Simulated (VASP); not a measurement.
YN (rock salt) relaxed at rising pressure, in one space group throughout; other phases were not tried. The pressures are those reached. Computed with PBE GGA, VASP's PBE PAW potentials (set 64) (plane waves; VASP 6.6.1).

| P (GPa) | V (Å³/atom) | k-mesh |
|---|---|---|
| -0.16 | 14.750 | 9×9×9 |
| 4.95 | 14.312 | 9×9×9 |
| 9.92 | 13.942 | 9×9×9 |
| 19.90 | 13.318 | 10×10×10 |
| 29.94 | 12.806 | 13×13×13 |

A change of mesh leaves a small step in the series.

Question: Fit an equation of state and predict the volume at 44.89 GPa.

Answer: Least squares on the third-order Birch-Murnaghan form, P = (3B0/2)(y⁷ − y⁵)[1 + (3/4)(B′ − 4)(y² − 1)] with y = (V0/V)^(1/3), gives V0 = 14.735 Å³/atom, B0 = 160 GPa and B′ = 4.1, and so 12.186 Å³/atom. The run gave 12.186 Å³/atom, +0.0 % from the fit.

Pressures at which the relaxation failed are left out.

The compound is YN in the rock salt structure.
